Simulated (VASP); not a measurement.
Method: PBE GGA, VASP's PBE PAW potentials (set 64) (plane waves; VASP 6.6.1).

A VASP calculation is set up with these files.

**KPOINTS**
```
Automatic mesh
0
Gamma
4 4 1
0 0 0
```

**POSCAR**
```
PbTiO3
1
    3.9588900000     0.0000000000     0.0000000000
    0.0000000000     3.9588900000     0.0000000000
    0.0000000000     0.0000000000    20.6898000000
Ti Pb O
2 2 6
Direct
  0.5000000000   0.5000000000   0.4462440000
  0.5000000000   0.5000000000   0.6468260000
  0.0000000000   0.0000000000   0.3383310000
  0.0000000000   0.0000000000   0.5389130000
  0.5000000000   0.5000000000   0.3607960000
  0.0000000000   0.5000000000   0.4610870000
  0.5000000000   0.0000000000   0.4610870000
  0.5000000000   0.5000000000   0.5613780000
  0.0000000000   0.5000000000   0.6616690000
  0.5000000000   0.0000000000   0.6616690000
```

### INCAR
```
SYSTEM = PbTiO3
PREC = Accurate
ENCUT = 400
EDIFF = 1E-6
NELM = 100
ALGO = Normal
LREAL = .FALSE.
LASPH = .TRUE.
ISMEAR = 0
SIGMA = 0.05
GGA = PE
LMAXMIX = 4
LWAVE = .FALSE.
LCHARG = .FALSE.
ISIF = 2
```

POTCAR, in this order: Ti_sv Pb_d O (PBE.64 set). Program: vasp_std.

The resulting files:

File OSZICAR:
```
       N       E                     dE             d eps       ncg     rms          rms(c)
DAV:   1     0.106588604965E+04    0.10659E+04   -0.38863E+04   664   0.139E+03
DAV:   2     0.101383568034E+03   -0.96450E+03   -0.93788E+03   744   0.450E+02
DAV:   3    -0.847130517705E+02   -0.18610E+03   -0.18351E+03   944   0.213E+02
DAV:   4    -0.958706692446E+02   -0.11158E+02   -0.11143E+02   984   0.547E+01
DAV:   5    -0.968154939808E+02   -0.94482E+00   -0.94458E+00   984   0.110E+01    0.344E+01
DAV:   6    -0.751097306213E+02    0.21706E+02   -0.17698E+02   884   0.745E+01    0.214E+01
DAV:   7    -0.758511229017E+02   -0.74139E+00   -0.12266E+02   888   0.447E+01    0.130E+01
DAV:   8    -0.733386110599E+02    0.25125E+01   -0.90129E+00   900   0.179E+01    0.777E+00
DAV:   9    -0.741085851693E+02   -0.76997E+00   -0.28577E+01   976   0.193E+01    0.120E+01
DAV:  10    -0.725052063006E+02    0.16034E+01   -0.82431E+00   992   0.679E+00    0.645E+00
DAV:  11    -0.723359673676E+02    0.16924E+00   -0.16283E+00   904   0.421E+00    0.198E+00
DAV:  12    -0.723531994471E+02   -0.17232E-01   -0.19342E-01   928   0.246E+00    0.128E+00
DAV:  13    -0.723361660516E+02    0.17033E-01   -0.46457E-02   960   0.147E+00    0.712E-01
DAV:  14    -0.723363169319E+02   -0.15088E-03   -0.23092E-02   904   0.884E-01    0.392E-01
DAV:  15    -0.723387182436E+02   -0.24013E-02   -0.57846E-02   952   0.520E-01    0.946E-01
DAV:  16    -0.723323829710E+02    0.63353E-02   -0.22169E-03   848   0.265E-01    0.390E-01
DAV:  17    -0.723328883844E+02   -0.50541E-03   -0.26003E-03   952   0.235E-01    0.128E-01
DAV:  18    -0.723339800615E+02   -0.10917E-02   -0.47894E-04   864   0.130E-01    0.125E-01
DAV:  19    -0.723341615263E+02   -0.18146E-03   -0.27548E-04   896   0.799E-02    0.392E-02
DAV:  20    -0.723342696593E+02   -0.10813E-03   -0.48979E-05   832   0.470E-02    0.935E-02
DAV:  21    -0.723343050123E+02   -0.35353E-04   -0.15424E-04   840   0.543E-02    0.607E-02
DAV:  22    -0.723343712118E+02   -0.66199E-04   -0.26755E-05   672   0.361E-02    0.309E-02
DAV:  23    -0.723344665546E+02   -0.95343E-04   -0.36853E-05   840   0.305E-02    0.116E-02
DAV:  24    -0.723345427734E+02   -0.76219E-04   -0.14480E-05   704   0.244E-02    0.825E-03
DAV:  25    -0.723345795066E+02   -0.36733E-04   -0.76075E-06   656   0.137E-02    0.164E-02
DAV:  26    -0.723346000534E+02   -0.20547E-04   -0.26761E-06   448   0.102E-02    0.155E-02
DAV:  27    -0.723346046971E+02   -0.46437E-05   -0.13186E-06   452   0.909E-03    0.258E-03
DAV:  28    -0.723346084058E+02   -0.37087E-05   -0.49954E-07   416   0.432E-03    0.320E-03
DAV:  29    -0.723346097712E+02   -0.13654E-05   -0.19037E-07   404   0.330E-03    0.564E-03
DAV:  30    -0.723346099708E+02   -0.19962E-06   -0.16117E-07   392   0.275E-03
   1 F= -.72334610E+02 E0= -.72327553E+02  d E =-.141132E-01
```

### OUTCAR
```
------------------------ aborting loop because EDIFF is reached ----------------------------------------
  FORCE on cell =-STRESS in cart. coord.  units (eV):
  Direction    XX          YY          ZZ          XY          YZ          ZX
  --------------------------------------------------------------------------------------
  Total      -11.9007967    -11.9007967     -0.8853225      0.0000000      0.0000000      0.0000000
  in kB      -58.8008299    -58.8008299     -4.3743037      0.0000000      0.0000000      0.0000000
  external PRESSURE =     -40.6586545 kB  Pullay stress =       0.0000000 kB
  volume of cell :      324.27
      direct lattice vectors                 reciprocal lattice vectors
     3.958890000  0.000000000  0.000000000     0.252596056  0.000000000  0.000000000
     0.000000000  3.958890000  0.000000000     0.000000000  0.252596056  0.000000000
     0.000000000  0.000000000 20.689800000     0.000000000  0.000000000  0.048332995
 POSITION                                       TOTAL-FORCE (eV/Angst)
 -----------------------------------------------------------------------------------
      1.97944      1.97944      9.23270        -0.000000     -0.000000      2.393514
      1.97944      1.97944     13.38270         0.000000      0.000000      1.796190
      0.00000      0.00000      7.00000        -0.000000     -0.000000      0.851449
      0.00000      0.00000     11.15000         0.000000     -0.000000      1.866721
      1.97944      1.97944      7.46480         0.000000     -0.000000     -2.067641
      0.00000      1.97944      9.53980         0.000000     -0.000000     -0.904465
      1.97944      0.00000      9.53980         0.000000      0.000000     -0.904465
      1.97944      1.97944     11.61480         0.000000     -0.000000     -2.164294
      0.00000      1.97944     13.68980         0.000000     -0.000000     -0.433505
      1.97944      0.00000     13.68980         0.000000      0.000000     -0.433505
 -----------------------------------------------------------------------------------
    total drift:                                0.000000      0.000000      0.000543
  FREE ENERGIE OF THE ION-ELECTRON SYSTEM (eV)
  ---------------------------------------------------
  free  energy   TOTEN  =       -72.3346099708 eV

  energy  without entropy=      -72.3204967962  energy(sigma->0) =      -72.32755338
```
(Selected blocks of OUTCAR.)

At this cut-off the stress carries a Pulay error, which pulls relaxed volumes low. The cell holds a wide vacuum, so values per volume refer to the whole cell.

The cell is a sheet with vacuum, built from a generated structure.
